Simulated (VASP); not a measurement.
# Y2CSe2 in VASP: relaxation of the atoms with PBE+D3(BJ)

Aim: the relaxation of the atoms of Y2CSe2 with PBE+D3(BJ).

All numbers are computed with VASP 6.6.1; they aren't measurements. Logs are shortened: lines on timing, memory, paths and dates and some standing lists are left out, and cuts for length are marked.

## Step 1: The cell of the first run

The cell holds a slab with vacuum, 5 atoms: a = 3.485 Å, b = 3.485 Å, c = 24.195 Å, α = 90.00°, β = 90.00°, γ = 120.00°.

## Step 2: Relaxation of the atoms, PBE+D3(BJ)

The input, INCAR:

```
SYSTEM = Y2CSe2
PREC     = Accurate       ! precision mode
ENCUT    = 520            ! plane-wave cutoff, eV
EDIFF    = 1E-7           ! SCF threshold, eV
ISMEAR   = 0              ! smearing method
SIGMA    = 0.05           ! smearing width, eV
LREAL    = .FALSE.        ! projectors in reciprocal space
LASPH    = .TRUE.         ! aspherical terms in the spheres
NELM     = 120            ! most SCF steps
ALGO     = Normal         ! electronic algorithm
ISIF     = 2              ! what is computed and relaxed
LWAVE    = .FALSE.        ! write WAVECAR
LCHARG   = .FALSE.        ! write CHGCAR
LDIPOL   = .TRUE.       
IDIPOL   = 3            
DIPOL    = 0.5 0.5 0.500
GGA      = PE             ! functional
IVDW     = 12             ! dispersion correction
IBRION   = 2              ! ionic algorithm
NSW      = 60             ! ionic steps
EDIFFG   = -0.04          ! ionic threshold
GGA_COMPAT= .FALSE.      
NELMIN   = 4            
NELMDL   = -8
```

The input, KPOINTS:

```
Automatic mesh
0
G
  9 9 1
  0 0 0
```

The input, POSCAR:

```
Y2CSe2
1.0
    3.4853011077      0.0000000000      0.0000000000
   -1.7426505538      3.0183592991      0.0000000000
    0.0000000000      0.0000000000     24.1948326323
Y C Se
2 1 2
Direct
    0.3333333333      0.6666666667      0.5583655125
    0.6666666667      0.3333333333      0.4416344872
    0.0000000000      0.0000000000      0.4999999998
    0.0000000000      0.0000000000      0.6486853152
    0.0000000000      0.0000000000      0.3513146848
```

Potentials or basis: VASP PAW PBE potentials, release 64 (Y_sv, C, Se).

Command:

```
$ cat potpaw_PBE.64/Y_sv/POTCAR potpaw_PBE.64/C/POTCAR potpaw_PBE.64/Se/POTCAR > POTCAR
$ mpirun -np 1 vasp_std > vasp.out
```

OUTCAR:

```text
SYSTEM = Y2CSe2
   PREC = Accurate
   ENCUT = 520
   EDIFF = 1E-7
   ISMEAR = 0
   LREAL = .FALSE.
   LASPH = .TRUE.
   NELM = 120
   ISIF = 2
   GGA = PE
   IVDW = 12
   IBRION = 2
   NSW = 60
   EDIFFG = -0.04
   NELMIN = 4
   NELMDL = -8
 IVDW          = 12

 ion  position               nearest neighbor table
   1  0.333  0.667  0.558-   3 2.46   3 2.46   3 2.46   4 2.97   4 2.97   4 2.97   2 3.47   2 3.47
                             2 3.47
   2  0.667  0.333  0.442-   3 2.46   3 2.46   3 2.46   5 2.97   5 2.97   5 2.97   1 3.47   1 3.47
                             1 3.47
   3  0.000  0.000  0.500-   2 2.46   2 2.46   2 2.46   1 2.46   1 2.46   1 2.46
   4  0.000  0.000  0.649-   1 2.97   1 2.97   1 2.97
   5  0.000  0.000  0.351-   2 2.97   2 2.97   2 2.97

  LATTYP: Found a hexagonal cell.
 ALAT       =     3.4853011077
 C/A-ratio  =     6.9419633726

  Lattice vectors:

 A1 = (   3.4853011077,   0.0000000000,   0.0000000000)
 A2 = (  -1.7426505538,   3.0183592991,   0.0000000000)
 A3 = (   0.0000000000,   0.0000000000,  24.1948326323)

Analysis of symmetry for initial positions (statically):
=====================================================================
 Subroutine PRICEL returns:
 Original cell was already a primitive cell.

 Routine SETGRP: Setting up the symmetry group for a
 hexagonal supercell.

 Subroutine GETGRP returns: Found 12 space group operations
 (whereof 12 operations were pure point group operations)
 out of a pool of 24 trial point group operations.

The static configuration has the point symmetry D_3d.

Analysis of symmetry for dynamics (positions and initial velocities):
=====================================================================
 Subroutine PRICEL returns:
 Original cell was already a primitive cell.

 Routine SETGRP: Setting up the symmetry group for a
 hexagonal supercell.

 Subroutine GETGRP returns: Found 12 space group operations
 (whereof 12 operations were pure point group operations)
 out of a pool of 24 trial point group operations.

The dynamic configuration has the point symmetry D_3d.

 Subroutine INISYM returns: Found 12 space group operations
 (whereof 12 operations are pure point group operations),
 and found     1 'primitive' translations

----------------------------------------------------------------------------------------

                                     Primitive cell

  volume of cell :     254.5270

  direct lattice vectors                    reciprocal lattice vectors
     3.485301108  0.000000000  0.000000000     0.286919256  0.165652910  0.000000000
    -1.742650554  3.018359299  0.000000000     0.000000000  0.331305819  0.000000000
     0.000000000  0.000000000 24.194832632     0.000000000  0.000000000  0.041331139

  length of vectors
     3.485301108  3.485301108 24.194832632     0.331305819  0.331305819  0.041331139

  position of ions in fractional coordinates (direct lattice)
     0.333333333  0.666666667  0.558365513
     0.666666667  0.333333333  0.441634487
     0.000000000  0.000000000  0.500000000
     0.000000000  0.000000000  0.648685315
     0.000000000  0.000000000  0.351314685

  ion indices of the primitive-cell ions
   primitive index   ion index
                 1           1
                 2           2
                 3           3
                 4           4
                 5           5

----------------------------------------------------------------------------------------

 KPOINTS: Automatic mesh

Automatic generation of k-mesh.
 Grid dimensions read from file:
 generate k-points for:    9    9    1

 Generating k-lattice:

  Cartesian coordinates                     Fractional coordinates (reciprocal lattice)
     0.031879917  0.018405879  0.000000000     0.111111111  0.000000000  0.000000000
     0.000000000  0.036811758  0.000000000     0.000000000  0.111111111  0.000000000
     0.000000000  0.000000000  0.041331139     0.000000000  0.000000000  1.000000000

  Length of vectors
     0.036811758  0.036811758  0.041331139

  Shift w.r.t. Gamma in fractional coordinates (k-lattice)
     0.000000000  0.000000000  0.000000000

 Subroutine IBZKPT returns following result:
 ===========================================

 Found     12 irreducible k-points:

 Following reciprocal coordinates:
            Coordinates               Weight
  0.000000  0.000000  0.000000      1.000000
  0.111111  0.000000  0.000000      6.000000
  0.222222  0.000000  0.000000      6.000000
  0.333333  0.000000  0.000000      6.000000
  0.444444  0.000000  0.000000      6.000000
  0.111111  0.111111  0.000000      6.000000
  0.222222  0.111111  0.000000     12.000000
  0.333333  0.111111  0.000000     12.000000
  0.444444  0.111111  0.000000      6.000000
  0.222222  0.222222  0.000000      6.000000
  0.333333  0.222222  0.000000     12.000000
  0.333333  0.333333  0.000000      2.000000
   k-points           NKPTS =     12   k-points in BZ     NKDIM =     12   number of bands    NBANDS=     23
   number of dos      NEDOS =    301   number of ions     NIONS =      5
   total plane-waves  NPLWV = 141120
   dimension x,y,z NGX =    28 NGY =   28 NGZ =  180
   dimension x,y,z NGXF=    56 NGYF=   56 NGZF=  360
   ions per type =               2   1   2
   NGX,Y,Z   is equivalent  to a cutoff of  13.36, 13.36, 12.37 a.u.
   NGXF,Y,Z  is equivalent  to a cutoff of  26.71, 26.71, 24.74 a.u.
 SYSTEM =  Y2CSe2
   PREC   = accura    normal or accurate (medium, high low for compatibility)
   ISTART =      0    job   : 0-new  1-cont  2-samecut
   ICHARG =      2    charge: 1-file 2-atom 10-const
   ISPIN  =      1    spin polarized calculation?
   LNONCOLLINEAR =      F non collinear calculations
   LSORBIT =      F    spin-orbit coupling
   LASPH  =      T    aspherical Exc in radial PAW
   ENCUT  =  520.0 eV  38.22 Ry    6.18 a.u.   6.48  6.48 44.99*2*pi/ulx,y,z
   NELM   =    120;   NELMIN=  4; NELMDL= -8     # of ELM steps
   EDIFF  = 0.1E-06   stopping-criterion for ELM
   LREAL  =      F    real-space projection
   EDIFFG = -.4E-01   stopping-criterion for IOM
   NSW    =     60    number of steps for IOM
   IBRION =      2    ionic relax: 0-MD 1-quasi-New 2-CG
   NFREE  =      1    steps in history (QN), initial steepest desc. (CG)
   ISIF   =      2    stress and relaxation
   ISYM   =      2    0-nonsym 1-usesym 2-fastsym
   POTIM  = 0.5000    time-step for ionic-motion
   TEBEG  =    0.0;   TEEND  =   0.0 temperature during run
   PSTRESS=    0.0 pullay stress
   NELECT =      38.0000    total number of electrons
   NUPDOWN=      -1.0000    fix difference up-down
   EMIN   =  10.00;   EMAX   =-10.00  energy-range for DOS
   EFERMI =   0.00;   METHOD = LEGACY
   ISMEAR =     0;   SIGMA  =   0.05  broadening in eV -4-tet -1-fermi 0-gaus
   EFERMI_NEDOS =   21; number of points for ismear=-14 and -15
   IALGO  =     38    algorithm
   IMIX   =      4    mixing-type and parameters
     AMIX     =   0.40;   BMIX     =  1.00
     AMIX_MAG =   1.60;   BMIX_MAG =  1.00
  volume/ion in A,a.u.               =      50.91       343.53
  Fermi-wavevector in a.u.,A,eV,Ry     =   0.868477  1.641183 10.262214  0.754251
  Thomas-Fermi vector in A             =   1.987160
   LORBIT       =      0    0 simple, 1 ext, 2 COOP (PROOUT), +10 PAW based schemes
   GGA     = PE    functional components
   LHFCALC =     F    Hartree Fock is set to
   AEXX    =    0.0000 exact exchange contribution
   IVDW    =    12    specifies the selected vdW correction
   LEPSILON=     F    determine dielectric tensor
   LRPA    =     F    only Hartree local field effects (RPA)
 conjugate gradient relaxation of ions
 non-spin polarized calculation
 Gauss-broadening in eV      SIGMA  =   0.05
  energy-cutoff  :      520.00
  volume of cell :      254.53
 maximum number of plane-waves:      6905
 NGX is ok and might be reduce to    28
   NGX = 13   NGY = 13   NGZ = 89

 number of electron      38.0000000 magnetization

 dipolmoment           0.000000      0.000000      0.000000 electrons x Angstroem

 Free energy of the ion-electron system (eV)
  ---------------------------------------------------
  ext. energy  EPLUGINS =         0.00000000
  ---------------------------------------------------
  free energy    TOTEN  =       -31.89632639 eV

  energy without entropy =      -31.89423667  energy(sigma->0) =      -31.89528153

 E-fermi :  -2.2747     XC(G=0):  -4.6775

 val. band max:       -2.3573210442   @ k =   0.4444   0.0000   0.0000
 cond. band min:      -2.2281664400   @ k =   0.2222   0.1111   0.0000
 fundamental gap:      0.1291546042
 Fermi energy:        -2.2747066465

 k-point     1 :       0.0000    0.0000    0.0000
  band No.  band energies     occupation
      1     -43.3986      2.00000
      2     -43.3441      2.00000
      3     -23.7316      2.00000
      4     -23.2465      2.00000
      5     -23.2017      2.00000
      6     -23.2017      2.00000
[... 15 lines left out ...]
     22       1.3077      0.00000
     23       1.3077      0.00000

 k-point     2 :       0.1111    0.0000    0.0000
  band No.  band energies     occupation
      1     -43.3892      2.00000
      2     -43.3376      2.00000
      3     -23.7075      2.00000
      4     -23.3116      2.00000
      5     -23.2383      2.00000
      6     -23.2260      2.00000
[... 15 lines left out ...]
     22       0.4814      0.00000
     23       1.4858      0.00000

 k-point     3 :       0.2222    0.0000    0.0000
  band No.  band energies     occupation
      1     -43.3648      2.00000
      2     -43.3215      2.00000
      3     -23.6670      2.00000
      4     -23.5089      2.00000
      5     -23.3989      2.00000
      6     -23.2822      2.00000
[... 15 lines left out ...]
     22       0.5582      0.00000
     23       1.5256      0.00000
[... 183 lines left out ...]
 k-point    11 :       0.3333    0.2222    0.0000
  band No.  band energies     occupation
      1     -43.3042      2.00000
      2     -43.2919      2.00000
      3     -23.8285      2.00000
      4     -23.7308      2.00000
      5     -23.5540      2.00000
      6     -23.4673      2.00000
[... 15 lines left out ...]
     22       0.6400      0.00000
     23       2.3027      0.00000

 k-point    12 :       0.3333    0.3333    0.0000
  band No.  band energies     occupation
      1     -43.2940      2.00000
      2     -43.2940      2.00000
      3     -23.7721      2.00000
      4     -23.6583      2.00000
      5     -23.6583      2.00000
      6     -23.5858      2.00000
[... 15 lines left out ...]
     22       0.2936      0.00000
     23       2.6378      0.00000

------------------------ aborting loop because EDIFF is reached ----------------------------------------

 vacuum level on the upper side and lower side of the slab       (xc-potential included)        -0.008        -0.008

 Edisp (eV)   -1.41195

 E8    (eV) :    -0.6785

  FORCE on cell =-STRESS in cart. coord.  units (eV):
  Direction    XX          YY          ZZ          XY          YZ          ZX
  --------------------------------------------------------------------------------------
  -------------------------------------------------------------------------------------
  Total      -0.08936    -0.08936     0.15157    -0.00000     0.00000    -0.00000
  in kB      -0.56252    -0.56252     0.95407    -0.00000     0.00000    -0.00000
  external pressure =       -0.06 kB  Pullay stress =        0.00 kB

 VOLUME and BASIS-vectors are now :
 -----------------------------------------------------------------------------
  energy-cutoff  :      520.00
  volume of cell :      254.53
      direct lattice vectors                 reciprocal lattice vectors
     3.485301108  0.000000000  0.000000000     0.286919256  0.165652910  0.000000000
    -1.742650554  3.018359299  0.000000000     0.000000000  0.331305819  0.000000000
     0.000000000  0.000000000 24.194832632     0.000000000  0.000000000  0.041331139

 POSITION                                       TOTAL-FORCE (eV/Angst)
 -----------------------------------------------------------------------------------
     -0.00000      2.01224     13.50956        -0.000000      0.000000     -0.024958
      1.74265      1.00612     10.68527         0.000000     -0.000000      0.024958
      0.00000      0.00000     12.09742        -0.000000      0.000000      0.000000
      0.00000      0.00000     15.69483        -0.000000     -0.000000      0.033982
      0.00000      0.00000      8.50000        -0.000000      0.000000     -0.033982
 -----------------------------------------------------------------------------------
    total drift:                               -0.000000      0.000000      0.000013

  FREE ENERGIE OF THE ION-ELECTRON SYSTEM (eV)
  ---------------------------------------------------
  free  energy   TOTEN  =       -33.3082741883 eV

  energy  without entropy=      -33.3061844731  energy(sigma->0) =      -33.30722933

 reached required accuracy - stopping structural energy minimisation

 vacuum level on the upper side and lower side of the slab         3.904         3.904
```

It took 6.7 min on 1 thread of Intel Xeon 8259CL, shared host; peak memory 0.42 GiB.

What came out:

* Free energy: -33.3083 eV
* Largest force after relaxing: 0.034 eV/Å
* Band gap on the k mesh: zero (bands 19 and 20 overlap by 1.36 eV)
* Dispersion energy per atom: -0.282 eV

Forces in eV/Å, atoms in the order of the input:
```
Y    0.000  0.000 -0.025
Y    0.000  0.000  0.025
C    0.000  0.000  0.000
Se   0.000  0.000  0.034
Se   0.000  0.000 -0.034
```

Final structure:
```
Y C Se
1.0
     3.48530    0.00000    0.00000
    -1.74265    3.01836    0.00000
     0.00000    0.00000   24.19483
Y C Se
2 1 2
Direct
  0.33333 0.66667 0.55837
  0.66667 0.33333 0.44163
  0.00000 0.00000 0.50000
  0.00000 0.00000 0.64869
  0.00000 0.00000 0.35131
```

Caveat: the relaxation stopped at its first step, so nothing moved.

The gap in the log of VASP goes by the Fermi energy; the results here count the filled bands.